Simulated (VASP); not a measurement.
Calculation: LDA (Ceperley-Alder, Perdew-Zunger), VASP's LDA PAW potentials (set 64) (plane waves; VASP).

A VASP calculation is set up with these files.

File KPOINTS:
```
Automatic
0
Gamma
5 5 5
0 0 0
```

### INCAR
```
SYSTEM = ZrCrF6
PREC = Accurate; ENCUT = 400; LREAL = .FALSE.
LASPH = .TRUE.
EDIFF = 1E-6; NELM = 100; ALGO = Normal
LMAXMIX = 4
ISMEAR = -1; SIGMA = 0.1
ISPIN = 2
ISIF = 2
LWAVE = .FALSE.; LCHARG = .FALSE.; LORBIT = 11
```

**POSCAR**
```
ZrCrF6
1.0
  0.0000000000   4.1126570000   4.1126570000
  4.1126570000   0.0000000000   4.1126570000
  4.1126570000   4.1126570000   0.0000000000
Zr Cr F
1 1 6
Direct
  0.5000000000   0.5000000000   0.5000000000
  0.0000000000   0.0000000000   0.0000000000
  0.7456500000   0.2543500000   0.7456500000
  0.2543500000   0.7456500000   0.2543500000
  0.7456500000   0.2543500000   0.2543500000
  0.2543500000   0.7456500000   0.7456500000
  0.7456500000   0.7456500000   0.2543500000
  0.2543500000   0.2543500000   0.7456500000
```

POTCAR, in this order: Zr_sv Cr_pv F (LDA.64 set). Program: vasp_std. The INCAR's line for the spin-polarised start is left out here.

Output of the run:

### OSZICAR
```
       N       E                     dE             d eps       ncg     rms          rms(c)
DAV:   1     0.603747544757E+03    0.60375E+03   -0.32287E+04  1768   0.128E+03
DAV:   2    -0.172826080308E+02   -0.62103E+03   -0.60785E+03  2134   0.400E+02
DAV:   3    -0.627688464610E+02   -0.45486E+02   -0.45159E+02  2326   0.115E+02
DAV:   4    -0.644404358022E+02   -0.16716E+01   -0.16668E+01  2404   0.169E+01
DAV:   5    -0.645027402551E+02   -0.62304E-01   -0.62289E-01  2154   0.245E+00    0.319E+01
DAV:   6    -0.584376448155E+02    0.60651E+01   -0.30499E+01  1862   0.367E+01    0.157E+01
DAV:   7    -0.583133052560E+02    0.12434E+00   -0.29476E+00  2268   0.117E+01    0.899E+00
DAV:   8    -0.582697009121E+02    0.43604E-01   -0.27585E-01  1874   0.356E+00    0.394E+00
DAV:   9    -0.582908538566E+02   -0.21153E-01   -0.47226E-02  2195   0.153E+00    0.709E-01
DAV:  10    -0.582923044759E+02   -0.14506E-02   -0.76821E-03  2009   0.483E-01    0.286E-01
DAV:  11    -0.582929188615E+02   -0.61439E-03   -0.13070E-03  2095   0.238E-01    0.108E-01
DAV:  12    -0.582931865717E+02   -0.26771E-03   -0.15695E-04  1891   0.760E-02    0.283E-02
DAV:  13    -0.582932651698E+02   -0.78598E-04   -0.27669E-05  2010   0.302E-02    0.186E-02
DAV:  14    -0.582933059085E+02   -0.40739E-04   -0.18217E-05  1769   0.219E-02    0.619E-03
DAV:  15    -0.582933079828E+02   -0.20743E-05   -0.11098E-06  1312   0.750E-03    0.340E-03
DAV:  16    -0.582933088669E+02   -0.88412E-06   -0.61194E-07  1109   0.451E-03
   1 F= -.58293309E+02 E0= -.58237914E+02  d E =-.110790E+00  mag=     3.9999
```

### OUTCAR
```
------------------------ aborting loop because EDIFF is reached ----------------------------------------
  FORCE on cell =-STRESS in cart. coord.  units (eV):
  Direction    XX          YY          ZZ          XY          YZ          ZX
  --------------------------------------------------------------------------------------
  Total      -11.2228029    -11.2228029    -11.2228029      0.0000000      0.0000000     -0.0000000
  in kB     -129.2452082   -129.2452082   -129.2452082      0.0000000      0.0000000     -0.0000000
  external PRESSURE =    -129.2452082 kB  Pullay stress =       0.0000000 kB
  volume of cell :      139.12
      direct lattice vectors                 reciprocal lattice vectors
     0.000000000  4.112657000  4.112657000    -0.121575906  0.121575906  0.121575906
     4.112657000  0.000000000  4.112657000     0.121575906 -0.121575906  0.121575906
     4.112657000  4.112657000  0.000000000     0.121575906  0.121575906 -0.121575906
 POSITION                                       TOTAL-FORCE (eV/Angst)
 -----------------------------------------------------------------------------------
      4.11266      4.11266      4.11266         0.000000     -0.000000      0.000000
      0.00000      0.00000      0.00000         0.000000     -0.000000     -0.000000
      4.11266      6.13321      4.11266         0.000000      0.086680      0.000000
      4.11266      2.09211      4.11266         0.000000     -0.086680      0.000000
      2.09211      4.11266      4.11266        -0.086680     -0.000000      0.000000
      6.13321      4.11266      4.11266         0.086680     -0.000000      0.000000
      4.11266      4.11266      6.13321         0.000000     -0.000000      0.086680
      4.11266      4.11266      2.09211         0.000000     -0.000000     -0.086680
 -----------------------------------------------------------------------------------
    total drift:                               -0.000000      0.000000      0.000000
  FREE ENERGIE OF THE ION-ELECTRON SYSTEM (eV)
  ---------------------------------------------------
  free  energy   TOTEN  =       -58.2933088669 eV

  energy  without entropy=      -58.1825187942  energy(sigma->0) =      -58.23791383

 total charge

# of ion       s       p       d       tot
------------------------------------------
    1        2.176   6.074   1.332   9.582
    2        0.153   6.151   4.071  10.375
    3        1.762   4.371   0.000   6.133
    4        1.762   4.371   0.000   6.133
    5        1.762   4.371   0.000   6.133
    6        1.762   4.371   0.000   6.133
    7        1.762   4.371   0.000   6.133
    8        1.762   4.371   0.000   6.133
--------------------------------------------------
tot         12.899  38.450   5.403  56.753

 magnetization (x)

# of ion       s       p       d       tot
------------------------------------------
    1        0.002   0.000   0.072   0.075
    2        0.013   0.012   3.593   3.618
    3        0.002   0.008   0.000   0.010
    4        0.002   0.008   0.000   0.010
    5        0.002   0.008   0.000   0.010
    6        0.002   0.008   0.000   0.010
    7        0.002   0.008   0.000   0.010
    8        0.002   0.008   0.000   0.010
--------------------------------------------------
tot          0.026   0.060   3.665   3.751
```
(Selected blocks of OUTCAR.)

### OUTCAR
```
 val. band max:        2.1288797292   @ k =  -0.4000   0.4000   0.0000

 cond. band min:       2.1840671630   @ k =   0.4000   0.4000   0.0000


 Fermi energy:         2.1780517742

 spin component 1

 k-point     1 :       0.0000    0.0000    0.0000
  band No.  band energies     occupation
      1     -49.0116      1.00000
      2     -42.1394      1.00000
      3     -42.1394      1.00000
      4     -42.1394      1.00000
      5     -27.7434      1.00000
      6     -27.7434      1.00000
      7     -27.7434      1.00000
      8     -22.9688      1.00000
      9     -22.7587      1.00000
     10     -22.7587      1.00000
     11     -21.9248      1.00000
     12     -21.9248      1.00000
     13     -21.9248      1.00000
     14      -6.7438      1.00000
     15      -6.6428      1.00000
     16      -6.6428      1.00000
     17      -5.6652      1.00000
     18      -5.6652      1.00000
     19      -5.6652      1.00000
     20      -5.1370      1.00000
     21      -5.1370      1.00000
     22      -5.1370      1.00000
     23      -4.0196      1.00000
     24      -4.0196      1.00000
     25      -4.0196      1.00000
     26      -3.9722      1.00000
     27      -3.9722      1.00000
     28      -3.9722      1.00000
     29      -3.4340      1.00000
     30      -3.4340      1.00000
     31      -3.4340      1.00000
     32       0.7210      1.00000
     33       0.7210      1.00000
     34       0.7210      1.00000
     35       1.9063      0.93803
     36       1.9064      0.93802
     37       3.7614      0.00000
     38       3.7614      0.00000
     39       3.7614      0.00000
     40       3.9005      0.00000
     41       5.7522      0.00000

 k-point     2 :       0.2000    0.0000    0.0000
  band No.  band energies     occupation
      1     -49.0116      1.00000
      2     -42.1393      1.00000
      3     -42.1393      1.00000
      4     -42.1393      1.00000
      5     -27.7465      1.00000
...
```

At this cut-off the stress carries a Pulay error, which pulls relaxed volumes low. The run has a spin-polarised start. With one Cr per cell, the order is ferromagnetic, and other spin orders were not tried in this run. The run gives a metal with partly filled Cr e_g bands: the printed band edges are only neighbouring levels on the k-mesh, not a gap. The ions were held in the cubic structure, so a Jahn–Teller distortion around Cr, which could split these bands, was not tried.

The structure comes from a computed database's ZrCrF6 entry; how it stands against other phases isn't given here. The cell was not relaxed at this level. The run is one of a series of settings (GGA removed, POTCAR Zr_sv Cr_pv F (LDA.64 set) against the base run), some of them coarse on purpose.
